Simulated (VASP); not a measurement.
# Be3Se2S (P6/mmm) in VASP: a series of runs

The runs below take Be3Se2S through relaxation of cell and atoms, with PBE.

Everything below comes from runs of VASP 6.6.1. Logs are shortened: lines on timing, memory, paths and dates and some standing lists are left out, and cuts for length are marked.

### Step 1. Starting point

Symmetry: P6/mmm, No. 191, hexagonal system. The conventional cell has a = 5.642 Å, b = 5.642 Å, c = 3.364 Å, α = 90.00°, β = 90.00°, γ = 120.00°. Be (site symmetry mmm) has 4 Se at 2.34 Å as nearest neighbours. Around Se (site symmetry -6m2) lie 6 Be at 2.34 Å. S (site symmetry 6/mmm) is surrounded by 6 Se at 3.26 Å and 12 Be at 3.28 Å and 2 S at 3.36 Å.

The cell was built by a generator and needn't be a form met in nature.

### Step 2. Relaxation of cell and atoms, PBE

Contents of INCAR:

```
SYSTEM = Be3Se2S
  ALGO = Fast
  EDIFF = 1E-4
  EDIFFG = -0.08
  ENCUT = 520
  GGA = PE
  IBRION = 2
  ISIF = 3
  ISMEAR = 0
  LASPH = .TRUE.
  LCHARG = .FALSE.
  LREAL = .FALSE.
  LWAVE = .FALSE.
  NELM = 60
  NSW = 24
  PREC = Normal
  SIGMA = 0.15
```

Contents of KPOINTS:

```
k-points
0
G
  3 3 4
  0 0 0
```

Contents of POSCAR:

```
Be3Se2S
1.0
    5.6422928400      0.0000000000      0.0000000000
   -2.8211464200      4.8863689400      0.0000000000
    0.0000000000      0.0000000000      3.3643623900
Be Se S
3 2 1
Direct
    0.5000000000      0.0000000000      0.5000000000
    0.5000000000      0.5000000000      0.5000000000
    0.0000000000      0.5000000000      0.5000000000
    0.3333333300      0.6666666700      0.0000000000
    0.6666666700      0.3333333300      0.0000000000
    0.0000000000      0.0000000000      0.0000000000
```

Potentials or basis: VASP PAW PBE potentials, release 64 (Be, Se, S).

Launch:

```
$ cat potpaw_PBE.64/Be/POTCAR potpaw_PBE.64/Se/POTCAR potpaw_PBE.64/S/POTCAR > POTCAR
$ mpirun -np 1 vasp_std > vasp.out
```

OUTCAR:

```text
SYSTEM = Be3Se2S
   EDIFF = 1E-4
   EDIFFG = -0.08
   ENCUT = 520
   GGA = PE
   IBRION = 2
   ISIF = 3
   ISMEAR = 0
   LASPH = .TRUE.
   LREAL = .FALSE.
   NELM = 60
   NSW = 24
   PREC = Normal

 ion  position               nearest neighbor table
   1  0.500  0.000  0.500-   4 2.34   5 2.34   4 2.34   5 2.34
   2  0.500  0.500  0.500-   4 2.34   5 2.34   4 2.34   5 2.34
   3  0.000  0.500  0.500-   4 2.34   5 2.34   4 2.34   5 2.34
   4  0.333  0.667  0.000-   3 2.34   3 2.34   1 2.34   1 2.34   2 2.34   2 2.34
   5  0.667  0.333  0.000-   3 2.34   3 2.34   1 2.34   1 2.34   2 2.34   2 2.34
   6  0.000  0.000  0.000-

  LATTYP: Found a hexagonal cell.
 ALAT       =     5.6422928400
 C/A-ratio  =     0.5962757491

  Lattice vectors:

 A1 = (   5.6422928400,   0.0000000000,   0.0000000000)
 A2 = (  -2.8211464200,   4.8863689400,   0.0000000000)
 A3 = (   0.0000000000,   0.0000000000,   3.3643623900)

Analysis of symmetry for initial positions (statically):
=====================================================================
 Subroutine PRICEL returns:
 Original cell was already a primitive cell.

 Routine SETGRP: Setting up the symmetry group for a
 hexagonal supercell.

 Subroutine GETGRP returns: Found 24 space group operations
 (whereof 24 operations were pure point group operations)
 out of a pool of 24 trial point group operations.

The static configuration has the point symmetry D_6h.

Analysis of symmetry for dynamics (positions and initial velocities):
=====================================================================
 Subroutine PRICEL returns:
 Original cell was already a primitive cell.

 Routine SETGRP: Setting up the symmetry group for a
 hexagonal supercell.

 Subroutine GETGRP returns: Found 24 space group operations
 (whereof 24 operations were pure point group operations)
 out of a pool of 24 trial point group operations.

The dynamic configuration has the point symmetry D_6h.

 Subroutine INISYM returns: Found 24 space group operations
 (whereof 24 operations are pure point group operations),
 and found     1 'primitive' translations

----------------------------------------------------------------------------------------

                                     Primitive cell

  volume of cell :      92.7566

  direct lattice vectors                    reciprocal lattice vectors
     5.642292840  0.000000000  0.000000000     0.177232914  0.102325470  0.000000000
    -2.821146420  4.886368940  0.000000000     0.000000000  0.204650941  0.000000000
     0.000000000  0.000000000  3.364362390     0.000000000  0.000000000  0.297233141

  length of vectors
     5.642292840  5.642292844  3.364362390     0.204650941  0.204650941  0.297233141

  position of ions in fractional coordinates (direct lattice)
     0.500000000  0.000000000  0.500000000
     0.500000000  0.500000000  0.500000000
     0.000000000  0.500000000  0.500000000
     0.333333330  0.666666670  0.000000000
     0.666666670  0.333333330  0.000000000
     0.000000000  0.000000000  0.000000000

  ion indices of the primitive-cell ions
   primitive index   ion index
                 1           1
                 2           2
                 3           3
                 4           4
                 5           5
                 6           6

----------------------------------------------------------------------------------------

 KPOINTS: k-points

Automatic generation of k-mesh.
 Grid dimensions read from file:
 generate k-points for:    3    3    4

 Generating k-lattice:

  Cartesian coordinates                     Fractional coordinates (reciprocal lattice)
     0.059077638  0.034108490  0.000000000     0.333333333  0.000000000  0.000000000
     0.000000000  0.068216980  0.000000000     0.000000000  0.333333333  0.000000000
     0.000000000  0.000000000  0.074308285     0.000000000  0.000000000  0.250000000

  Length of vectors
     0.068216980  0.068216980  0.074308285

  Shift w.r.t. Gamma in fractional coordinates (k-lattice)
     0.000000000  0.000000000  0.000000000

 Subroutine IBZKPT returns following result:
 ===========================================

 Found      9 irreducible k-points:

 Following reciprocal coordinates:
            Coordinates               Weight
  0.000000  0.000000  0.000000      1.000000
  0.333333  0.000000  0.000000      6.000000
  0.333333  0.333333  0.000000      2.000000
  0.000000  0.000000  0.250000      2.000000
  0.333333  0.000000  0.250000     12.000000
  0.333333  0.333333  0.250000      4.000000
  0.000000  0.000000  0.500000      1.000000
  0.333333  0.000000  0.500000      6.000000
  0.333333  0.333333  0.500000      2.000000
   k-points           NKPTS =      9   k-points in BZ     NKDIM =      9   number of bands    NBANDS=     16
   number of dos      NEDOS =    301   number of ions     NIONS =      6
   total plane-waves  NPLWV =  20480
   dimension x,y,z NGX =    32 NGY =   32 NGZ =   20
   dimension x,y,z NGXF=    64 NGYF=   64 NGZF=   40
   ions per type =               3   2   1
   NGX,Y,Z   is equivalent  to a cutoff of   9.43,  9.43,  9.88 a.u.
   NGXF,Y,Z  is equivalent  to a cutoff of  18.86, 18.86, 19.77 a.u.
 SYSTEM =  Be3Se2S
   PREC   = normal    normal or accurate (medium, high low for compatibility)
   ISTART =      0    job   : 0-new  1-cont  2-samecut
   ICHARG =      2    charge: 1-file 2-atom 10-const
   ISPIN  =      1    spin polarized calculation?
   LNONCOLLINEAR =      F non collinear calculations
   LSORBIT =      F    spin-orbit coupling
   LASPH  =      T    aspherical Exc in radial PAW
   ENCUT  =  520.0 eV  38.22 Ry    6.18 a.u.  10.49 10.49  6.26*2*pi/ulx,y,z
   NELM   =     60;   NELMIN=  2; NELMDL= -5     # of ELM steps
   EDIFF  = 0.1E-03   stopping-criterion for ELM
   LREAL  =      F    real-space projection
   EDIFFG = -.8E-01   stopping-criterion for IOM
   NSW    =     24    number of steps for IOM
   IBRION =      2    ionic relax: 0-MD 1-quasi-New 2-CG
   NFREE  =      1    steps in history (QN), initial steepest desc. (CG)
   ISIF   =      3    stress and relaxation
   ISYM   =      2    0-nonsym 1-usesym 2-fastsym
   POTIM  = 0.5000    time-step for ionic-motion
   TEBEG  =    0.0;   TEEND  =   0.0 temperature during run
   PSTRESS=    0.0 pullay stress
   NELECT =      24.0000    total number of electrons
   NUPDOWN=      -1.0000    fix difference up-down
   EMIN   =  10.00;   EMAX   =-10.00  energy-range for DOS
   EFERMI =   0.00;   METHOD = LEGACY
   ISMEAR =     0;   SIGMA  =   0.15  broadening in eV -4-tet -1-fermi 0-gaus
   EFERMI_NEDOS =   21; number of points for ismear=-14 and -15
   IALGO  =     68    algorithm
   IMIX   =      4    mixing-type and parameters
     AMIX     =   0.40;   BMIX     =  1.00
     AMIX_MAG =   1.60;   BMIX_MAG =  1.00
  volume/ion in A,a.u.               =      15.46       104.33
  Fermi-wavevector in a.u.,A,eV,Ry     =   1.043191  1.971345 14.806496  1.088247
  Thomas-Fermi vector in A             =   2.177889
   LORBIT       =      0    0 simple, 1 ext, 2 COOP (PROOUT), +10 PAW based schemes
   GGA     = PE    functional components
   LHFCALC =     F    Hartree Fock is set to
   AEXX    =    0.0000 exact exchange contribution
   IVDW    =     0    specifies the selected vdW correction
   LEPSILON=     F    determine dielectric tensor
   LRPA    =     F    only Hartree local field effects (RPA)
 conjugate gradient relaxation of ions
 non-spin polarized calculation
 RMM-DIIS sequential band-by-band and
 Gauss-broadening in eV      SIGMA  =   0.15
  energy-cutoff  :      520.00
  volume of cell :       92.76
 maximum number of plane-waves:      2508
   NGX = 21   NGY = 21   NGZ = 13

--------------------------------------- Ionic step        1  -------------------------------------------

 number of electron      24.0000016 magnetization

 Free energy of the ion-electron system (eV)
  ---------------------------------------------------
  ext. energy  EPLUGINS =         0.00000000
  ---------------------------------------------------
  free energy    TOTEN  =       -19.51312804 eV

  energy without entropy =      -19.46171633  energy(sigma->0) =      -19.48742218

------------------------ aborting loop because EDIFF is reached ----------------------------------------

  FORCE on cell =-STRESS in cart. coord.  units (eV):
  Direction    XX          YY          ZZ          XY          YZ          ZX
  --------------------------------------------------------------------------------------
  -------------------------------------------------------------------------------------
  Total        6.0375596      6.0375597     -9.1958691      0.0000000     -0.0000000      0.0000000
  in kB      104.2863265    104.2863267   -158.8395752      0.0000000     -0.0000000      0.0000000
  external PRESSURE =      16.5776926 kB  Pullay stress =       0.0000000 kB
[... 105 lines left out ...]
  energy  without entropy=      -20.1494438839  energy(sigma->0) =      -20.17276682

--------------------------------------- Ionic step        4  -------------------------------------------

 number of electron      24.0000014 magnetization

 Free energy of the ion-electron system (eV)
  ---------------------------------------------------
  ext. energy  EPLUGINS =         0.00000000
  ---------------------------------------------------
  free energy    TOTEN  =       -20.24035888 eV

  energy without entropy =      -20.20072223  energy(sigma->0) =      -20.22054056

 E-fermi :   4.6052     XC(G=0):  -9.6489

 val. band max:        4.5831224594   @ k =   0.3333   0.0000   0.5000
 cond. band min:       4.7605567653   @ k =   0.3333   0.3333   0.5000
 fundamental gap:      0.1774343059
 Fermi energy:         4.6051944682

 k-point     1 :       0.0000    0.0000    0.0000
  band No.  band energies     occupation
      1     -10.8618      2.00000
      2      -9.7922      2.00000
      3      -6.6919      2.00000
      4      -1.9828      2.00000
      5      -1.9828      2.00000
      6      -0.3970      2.00000
[... 8 lines left out ...]
     15       9.2860      0.00000
     16       9.2868      0.00000
[... 183 lines left out ...]
  FREE ENERGIE OF THE ION-ELECTRON SYSTEM (eV)
  ---------------------------------------------------
  free  energy   TOTEN  =       -20.2403588829 eV

  energy  without entropy=      -20.2007222341  energy(sigma->0) =      -20.22054056

 reached required accuracy - stopping structural energy minimisation
```

Wall time 19 s (1 thread of Intel Xeon Platinum 8488C (Sapphire Rapids), shared host); peak memory 0.16 GiB.

What came out:

```
Free energy                            : -20.2404 eV
Relaxed volume                         : 16.55 Å³/atom
Relaxed cell                           : a = 6.029 Å, b = 6.029 Å, c = 3.154 Å, α = 90.00°, β = 90.00°, γ = 120.00°
Space group after relaxing (to 0.05 Å) : P6/mmm (No. 191)
Energy gained by relaxing              : 121.2 meV/atom
Ionic steps                            : 4
Pressure after relaxing                : -0.3 GPa
Band gap on the k mesh                 : none (metal or under the smearing width)
```

Step by step:
| step | energy change (eV) | largest force (eV/Å) | pressure (GPa) | volume (Å³) |
| --- | --- | --- | --- | --- |
| 1 | 0.0000 | 0.0000 | 1.66 | 92.76 |
| 2 | -0.6831 | 0.0000 | 3.29 | 94.44 |
| 3 | -0.6830 | 0.0000 | 3.41 | 94.46 |
| 4 | -0.7272 | 0.0000 | -0.28 | 99.29 |

Final structure:
```
Be Se S
1.0
     6.02912    0.00000    0.00000
    -3.01456    5.22137    0.00000
     0.00000    0.00000    3.15397
Be Se S
3 2 1
Direct
  0.50000 0.00000 0.50000
  0.50000 0.50000 0.50000
  0.00000 0.50000 0.50000
  0.33333 0.66667 0.00000
  0.66667 0.33333 0.00000
  0.00000 0.00000 0.00000
```

Levels at points of the mesh, in eV from the Fermi level:
```csv
k point,band 10,band 11,band 12,band 13,band 14,band 15
"(0.00, 0.00, 0.00)",-0.90,-0.43,1.50,1.56,3.77,4.68
"(0.00, 0.00, 0.50)",-2.65,-0.23,-0.23,0.21,0.21,0.41
```

Caveat: the k mesh is coarse (spacing up to 0.47 Å⁻¹), so the values aren't converged; the relaxation stopped at a loose force limit of 0.08 eV/Å, so its end isn't a converged minimum.

### Step 3. Relaxation of cell and atoms, PBE

This run uses another cell than the first one, of 17.42 Å³/atom, 1.127 times its volume.

INCAR is that of step 2.

Contents of KPOINTS:

```
k-points
0
G
  4 4 2
  0 0 0
```

Contents of POSCAR:

```
Be3Se2S
1.0
    4.1594743200      0.0000000000      0.0000000000
   -2.0797371600      3.6022104300      0.0000000000
    0.0000000000      0.0000000000      6.9772712800
Be Se S
3 2 1
Direct
    0.0000000000      0.0000000000      0.0000000000
    0.6666666700      0.3333333300      0.5000000000
    0.3333333300      0.6666666700      0.5000000000
    0.3333333300      0.6666666700      0.1759065700
    0.3333333300      0.6666666700      0.8240934300
    0.0000000000      0.0000000000      0.5000000000
```

Potentials or basis: VASP PAW PBE potentials, release 64 (Be, Se, S).

Launch:

```
$ cat potpaw_PBE.64/Be/POTCAR potpaw_PBE.64/Se/POTCAR potpaw_PBE.64/S/POTCAR > POTCAR
$ mpirun -np 1 vasp_std > vasp.out
```

Wall time 34 s (1 thread of Intel Xeon Platinum 8488C (Sapphire Rapids), shared host); peak memory 0.17 GiB.

It converged, with:

```
Free energy                            : -21.3302 eV
Relaxed volume                         : 15.85 Å³/atom
Relaxed cell                           : a = 3.772 Å, b = 3.772 Å, c = 7.720 Å, α = 90.00°, β = 90.00°, γ = 120.00°
Space group after relaxing (to 0.05 Å) : P-6m2 (No. 187)
Energy gained by relaxing              : 243.5 meV/atom
Ionic steps                            : 8
Pressure after relaxing                : -0.3 GPa
Largest force after relaxing           : 0.065 eV/Å
Band gap on the k mesh                 : none (metal or under the smearing width)
```

Forces on the atoms (eV/Å):
```
Be   0.000  0.000  0.000
Be   0.000  0.000  0.000
Be   0.000  0.000  0.000
Se   0.000  0.000 -0.065
Se   0.000  0.000  0.065
S    0.000  0.000  0.000
```

Step by step:
```
step  energy change (eV)  largest force (eV/Å)  pressure (GPa)  volume (Å³)
   1              0.0000                2.3358           -2.05       104.54
   2             -1.2469                0.6791           -3.56       100.44
   3             -1.2511                0.7676           -3.45       100.21
   4             -1.3724                0.7805           -0.13        94.81
   5             -1.3844                0.7650            1.20        92.90
   6             -1.4423                0.3523            1.08        93.11
   7             -1.4558                0.0148            1.15        93.25
   8             -1.4612                0.0648           -0.30        95.12
```

Final structure:
```
CELL_PARAMETERS angstrom
3.77188 0.00000 0.00000
-1.88594 3.26655 0.00000
0.00000 0.00000 7.71999
ATOMIC_POSITIONS crystal
Be 0.00000 0.00000 0.00000
Be 0.66667 0.33333 0.50000
Be 0.33333 0.66667 0.50000
Se 0.33333 0.66667 0.17662
Se 0.33333 0.66667 0.82338
S 0.00000 0.00000 0.50000
```

Levels at points of the mesh, in eV from the Fermi level:
```csv
k point,band 10,band 11,band 12,band 13,band 14,band 15
"(0.00, 0.00, 0.00)",-0.46,-0.46,0.16,0.16,0.27,0.53
"(0.50, 0.00, 0.00)",-2.37,-0.97,-0.71,-0.33,2.17,2.67
"(0.00, 0.00, 0.50)",-1.36,-1.33,-1.33,0.80,0.80,1.96
"(0.50, 0.00, 0.50)",-2.55,-1.46,-0.37,1.00,1.71,3.58
```

Caveat: the k mesh is coarse (spacing up to 0.45 Å⁻¹), so the values aren't converged; the relaxation stopped at a loose force limit of 0.08 eV/Å, so its end isn't a converged minimum.

[end of part 1 of 2]
